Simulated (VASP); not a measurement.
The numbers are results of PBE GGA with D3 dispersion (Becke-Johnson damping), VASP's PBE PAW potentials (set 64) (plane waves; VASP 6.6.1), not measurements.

VASP ran on this input.

INCAR:
```
LMAXMIX=4   ! l cut-off of mixed one-centre charges
GGA=PE
ENCUT=520   ! plane-wave cut-off (eV)
NELM=100   ! most electronic steps
PREC=Accurate
IVDW=12   ! D3, Becke-Johnson
ALGO=Normal
SYSTEM=TlBr
LASPH=.TRUE.   ! aspherical one-centre terms
LREAL=.FALSE.   ! projection in real space or not
EDIFF=1E-7   ! SCF stop (eV)
LORBIT=11   ! lm-projected
ICHARG=11
LWAVE=.FALSE.
SIGMA=0.05
LCHARG=.FALSE.
ISMEAR=0   ! Gaussian
```

File POSCAR:
```
TlBr
7.9582130
  0.4999999897   0.0000000000   0.0000000000
  0.0000000000   0.4999999897   0.0000000000
  0.0000000000   0.0000000000   0.4999999897
Tl Br
1 1
Cartesian
  0.0000000000   0.0000000000   0.0000000000
  0.2499999948   0.2499999948   0.2499999948
```

**KPOINTS**
```
k-points along high-symmetry lines
15
Line-mode
Reciprocal
  0.000000   0.000000   0.000000 ! GAMMA
  0.000000   0.500000   0.000000 ! X

  0.000000   0.500000   0.000000 ! X
  0.500000   0.500000   0.000000 ! M

  0.500000   0.500000   0.000000 ! M
  0.000000   0.000000   0.000000 ! GAMMA

  0.000000   0.000000   0.000000 ! GAMMA
  0.500000   0.500000   0.500000 ! R

  0.500000   0.500000   0.500000 ! R
  0.000000   0.500000   0.000000 ! X

  0.500000   0.500000   0.500000 ! R
  0.500000   0.500000   0.000000 ! M
```

POTCAR, in this order: Tl_d Br (PBE.64 set). Program: vasp_std. Read from the step before: CHGCAR.

Output of the run:

**OUTCAR**
```
 ion  position               nearest neighbor table
   1  0.000  0.000  0.000-   2 3.45   2 3.45   2 3.45   2 3.45   2 3.45   2 3.45   2 3.45   2 3.45
  LATTYP: Found a simple cubic cell.
 ALAT       =     3.9791064180
 Subroutine PRICEL returns:
 Original cell was already a primitive cell.
 Subroutine GETGRP returns: Found 48 space group operations
The static configuration has the point symmetry O_h .
The dynamic configuration has the point symmetry O_h .
 Subroutine INISYM returns: Found 48 space group operations
   k-points           NKPTS =     90   k-points in BZ     NKDIM =     90   number of bands    NBANDS=     14
   number of dos      NEDOS =    301   number of ions     NIONS =      2
   total plane-waves  NPLWV =  27000
   dimension x,y,z NGX =    30 NGY =   30 NGZ =   30
   dimension x,y,z NGXF=    60 NGYF=   60 NGZF=   60
   ions per type =               1   1
   PREC   = accura    normal or accurate (medium, high low for compatibility)
   ISTART =      0    job   : 0-new  1-cont  2-samecut
   ICHARG =     11    charge: 1-file 2-atom 10-const
   ISPIN  =      1    spin polarized calculation?
   LNONCOLLINEAR =      F non collinear calculations
   LSORBIT =      F    spin-orbit coupling
   INIWAV =      1    electr: 0-lowe 1-rand  2-diag
   ENCUT  =  520.0 eV  38.22 Ry    6.18 a.u.   7.40  7.40  7.40*2*pi/ulx,y,z
   NELM   =    100;   NELMIN=  2; NELMDL= -5     # of ELM steps
   EDIFF  = 0.1E-06   stopping-criterion for ELM
   LREAL  =      F    real-space projection
   NLSPLINE    = F    spline interpolate recip. space projectors
   LMAXMIX     =    4 max onsite mixed and CHGCAR
   VOSKOWN=      0    Vosko Wilk Nusair interpolation
   EDIFFG = 0.1E-05   stopping-criterion for IOM
   NSW    =      0    number of steps for IOM
   NBLOCK =      1;   KBLOCK =      1    inner block; outer block
   IBRION =     -1    ionic relax: 0-MD 1-quasi-New 2-CG
   NFREE  =      0    steps in history (QN), initial steepest desc. (CG)
   ISIF   =      2    stress and relaxation
   ISYM   =      2    0-nonsym 1-usesym 2-fastsym
   TEIN   =    0.0    initial temperature
   TEBEG  =    0.0;   TEEND  =   0.0 temperature during run
   SMASS  =  -3.00    Nose mass-parameter (am)
...
```

OSZICAR:
```
       N       E                     dE             d eps       ncg     rms          rms(c)
DAV:   1     0.957775668558E+02    0.95778E+02   -0.99907E+03  2568   0.124E+03
DAV:   2    -0.164253462721E+01   -0.97420E+02   -0.94220E+02  3186   0.249E+02
DAV:   3    -0.531374497110E+01   -0.36712E+01   -0.36663E+01  2790   0.426E+01
DAV:   4    -0.533455964240E+01   -0.20815E-01   -0.20813E-01  3000   0.385E+00
DAV:   5    -0.533475886368E+01   -0.19922E-03   -0.19922E-03  2910   0.373E-01
DAV:   6    -0.533476292433E+01   -0.40606E-05   -0.40606E-05  2994   0.504E-02
DAV:   7    -0.533476303068E+01   -0.10635E-06   -0.10637E-06  2988   0.770E-03
DAV:   8    -0.533476303339E+01   -0.27085E-08   -0.26689E-08  2110   0.126E-03
   1 F= -.58830547E+01 E0= -.58830547E+01  d E =-.118121E-12
```

### OUTCAR
```
 val. band max:        2.3890427900   @ k =   0.0000   0.5000   0.0000

 cond. band min:       4.2492845871   @ k =   0.0000   0.5000   0.0000



 k-point     1 :       0.0000    0.0000    0.0000
  band No.  band energies     occupation
      1     -11.3498      2.00000
      2      -7.7162      2.00000
      3      -7.7162      2.00000
      4      -7.5392      2.00000
      5      -7.5392      2.00000
      6      -7.5392      2.00000
      7      -2.2607      2.00000
      8       1.0836      2.00000
      9       1.0836      2.00000
     10       1.0836      2.00000
     11       9.4030      0.00000
     12       9.4030      0.00000
     13       9.6215      0.00000
     14       9.6215      0.00000

 k-point     2 :       0.0000    0.0357    0.0000
  band No.  band energies     occupation
      1     -11.3470      2.00000
      2      -7.7161      2.00000
      3      -7.7145      2.00000
      4      -7.5400      2.00000
      5      -7.5400      2.00000
      6      -7.5391      2.00000
      7      -2.2723      2.00000
      8       1.0892      2.00000
      9       1.0892      2.00000
     10       1.0902      2.00000
     11       9.1778      0.00000
     12       9.4110      0.00000
     13       9.6027      0.00000
     14       9.6027      0.00000

 k-point     3 :       0.0000    0.0714    0.0000
  band No.  band energies     occupation
      1     -11.3388      2.00000
      2      -7.7157      2.00000
      3      -7.7096      2.00000
      4      -7.5422      2.00000
      5      -7.5422      2.00000
      6      -7.5389      2.00000
      7      -2.3066      2.00000
      8       1.1059      2.00000
      9       1.1059      2.00000
     10       1.1106      2.00000
     11       8.8115      0.00000
     12       9.4348      0.00000
     13       9.5473      0.00000
     14       9.5473      0.00000

 k-point     4 :       0.0000    0.1071    0.0000
  band No.  band energies     occupation
      1     -11.3254      2.00000
...
```

The density is held fixed in this step, so its total energy and stress have no physical meaning. Unless said otherwise, spin-orbit coupling is left out, though it shifts the bands of the heavy elements here.

The compound is TlBr in the CsCl type structure. It was relaxed first.
